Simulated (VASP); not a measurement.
Method: PBE GGA, VASP's PBE PAW potentials (set 64) (plane waves; VASP).

VASP input:

File KPOINTS:
```
Regular mesh
0
gamma
5 4 1
```

POSCAR:
```
PbSe(110) slab
1
    4.3957080720     0.0000000000     0.0000000000
    0.0000000000     6.2164692546     0.0000000000
    0.0000000000     0.0000000000    28.4235674516
Pb Se
6 6
Direct
  0.0000000000   0.0000000000   0.3090079938
  0.5000000000   0.5000000000   0.3743803537
  0.0000000000   0.0000000000   0.4663755112
  0.5000000000   0.5000000000   0.5336244888
  0.0000000000   0.0000000000   0.6256196463
  0.5000000000   0.5000000000   0.6909920062
  0.5000000000   0.0000000000   0.3751874199
  0.0000000000   0.5000000000   0.3074841734
  0.5000000000   0.0000000000   0.5348102502
  0.0000000000   0.5000000000   0.4651897498
  0.5000000000   0.0000000000   0.6925158266
  0.0000000000   0.5000000000   0.6248125801
```

### INCAR
```
ALGO  =  Normal
DIPOL  =  0.5 0.5 0.5
EDIFF  =  1E-6
ENCUT  =  400
GGA  =  PE
IDIPOL  =  3
ISMEAR  =  0
LASPH  =  .TRUE.
LCHARG  =  .FALSE.
LDIPOL  =  .TRUE.
LMAXMIX  =  4
LORBIT  =  11
LREAL  =  .FALSE.
LVHAR  =  .TRUE.
LWAVE  =  .FALSE.
NELM  =  100
NELMIN  =  4
PREC  =  Normal
SIGMA  =  0.05
SYSTEM  =  PbSe(110) slab
```

POTCAR, in this order: Pb_d Se (PBE.64 set). Program: vasp_std. Read from the step before: WAVECAR.

Output

File OSZICAR:
```
       N       E                     dE             d eps       ncg     rms          rms(c)
DAV:   1    -0.482258106844E+02   -0.48226E+02   -0.31859E-05  1472   0.258E-02    0.591E-03
DAV:   2    -0.482258067367E+02    0.39477E-05   -0.11712E-05  1384   0.181E-02    0.265E-03
DAV:   3    -0.482258068297E+02   -0.92959E-07   -0.29383E-06  1224   0.560E-03    0.165E-03
DAV:   4    -0.482258068880E+02   -0.58344E-07   -0.35212E-07   856   0.345E-03
   1 F= -.48225807E+02 E0= -.48225807E+02  d E =-.767778E-11
```

File OUTCAR:
```
------------------------ aborting loop because EDIFF is reached ----------------------------------------
  FORCE on cell =-STRESS in cart. coord.  units (eV):
  Direction    XX          YY          ZZ          XY          YZ          ZX
  --------------------------------------------------------------------------------------
  Total       -1.6803177      0.5201246     -0.0007126      0.0000000      0.0000000      0.0000000
  in kB       -3.4661773      1.0729185     -0.0014699      0.0000000      0.0000000      0.0000000
  external PRESSURE =      -0.7982429 kB  Pullay stress =       0.0000000 kB
  volume of cell :      776.70
      direct lattice vectors                 reciprocal lattice vectors
     4.395708072  0.000000000  0.000000000     0.227494634  0.000000000  0.000000000
     0.000000000  6.216469255  0.000000000     0.000000000  0.160863017  0.000000000
     0.000000000  0.000000000 28.423567452     0.000000000  0.000000000  0.035182072
 POSITION                                       TOTAL-FORCE (eV/Angst)
 -----------------------------------------------------------------------------------
      0.00000      0.00000      8.78311         0.000000      0.000000      0.029870
      2.19785      3.10823     10.64123         0.000000      0.000000     -0.033360
      0.00000      0.00000     13.25606         0.000000      0.000000      0.019124
      2.19785      3.10823     15.16751         0.000000      0.000000     -0.019124
      0.00000      0.00000     17.78234         0.000000      0.000000      0.033360
      2.19785      3.10823     19.64046         0.000000      0.000000     -0.029870
      2.19785      0.00000     10.66416         0.000000      0.000000     -0.031662
      0.00000      3.10823      8.73980         0.000000      0.000000     -0.012080
      2.19785      0.00000     15.20122         0.000000      0.000000     -0.053279
      0.00000      3.10823     13.22235         0.000000      0.000000      0.053279
      2.19785      0.00000     19.68377         0.000000      0.000000      0.012080
      0.00000      3.10823     17.75940         0.000000      0.000000      0.031662
 -----------------------------------------------------------------------------------
    total drift:                                0.000000      0.000000      0.000000
  FREE ENERGIE OF THE ION-ELECTRON SYSTEM (eV)
  ---------------------------------------------------
  free  energy   TOTEN  =       -48.2258068880 eV

  energy  without entropy=      -48.2258068880  energy(sigma->0) =      -48.22580689

 total charge

# of ion       s       p       d       tot
------------------------------------------
    1        1.449   0.565   9.829  11.843
    2        1.466   0.555   9.836  11.857
    3        1.467   0.539   9.835  11.840
    4        1.467   0.539   9.835  11.840
    5        1.466   0.555   9.836  11.857
    6        1.449   0.565   9.829  11.843
    7        1.465   2.323   0.016   3.805
    8        1.467   2.316   0.013   3.795
    9        1.467   2.321   0.015   3.803
   10        1.467   2.321   0.015   3.803
   11        1.467   2.316   0.013   3.795
   12        1.465   2.323   0.016   3.805
--------------------------------------------------
tot         17.563  17.237  59.088  93.888
```
(Selected blocks of OUTCAR.)

OUTCAR:
```
 val. band max:       -0.6103710438   @ k =   0.0000   0.5000   0.0000

 cond. band min:       0.3864629280   @ k =   0.0000   0.5000   0.0000


 Fermi energy:        -0.3883237059

 k-point     1 :       0.0000    0.0000    0.0000
  band No.  band energies     occupation
      1     -17.3126      2.00000
      2     -17.3126      2.00000
      3     -17.3068      2.00000
      4     -17.3068      2.00000
      5     -17.2784      2.00000
      6     -17.2783      2.00000
      7     -17.2462      2.00000
      8     -17.2461      2.00000
      9     -17.2362      2.00000
     10     -17.2362      2.00000
     11     -17.1338      2.00000
     12     -17.0637      2.00000
     13     -17.0593      2.00000
     14     -17.0582      2.00000
     15     -17.0572      2.00000
     16     -17.0545      2.00000
     17     -17.0518      2.00000
     18     -17.0493      2.00000
     19     -17.0375      2.00000
     20     -17.0208      2.00000
     21     -16.8280      2.00000
     22     -16.8272      2.00000
     23     -16.7675      2.00000
     24     -16.7673      2.00000
     25     -16.7524      2.00000
     26     -16.7524      2.00000
     27     -16.7421      2.00000
     28     -16.7420      2.00000
     29     -16.7338      2.00000
     30     -16.7335      2.00000
     31     -13.4397      2.00000
     32     -13.2757      2.00000
     33     -13.0052      2.00000
     34     -12.2402      2.00000
     35     -12.0496      2.00000
     36     -12.0457      2.00000
     37      -8.4000      2.00000
     38      -8.0874      2.00000
     39      -7.7546      2.00000
     40      -7.6830      2.00000
     41      -7.1513      2.00000
     42      -6.7948      2.00000
     43      -4.7270      2.00000
     44      -4.4368      2.00000
     45      -4.0741      2.00000
     46      -3.1054      2.00000
     47      -2.8794      2.00000
     48      -2.8309      2.00000
     49      -2.7010      2.00000
     50      -2.3970      2.00000
     51      -2.2745      2.00000
...
```

The run did not end as a converged relaxation.  Unless said otherwise, spin-orbit coupling is left out, though it shifts the bands of the heavy elements here.

The cell is a thin slab with vacuum, built from PbSe (rock salt): (110) face.
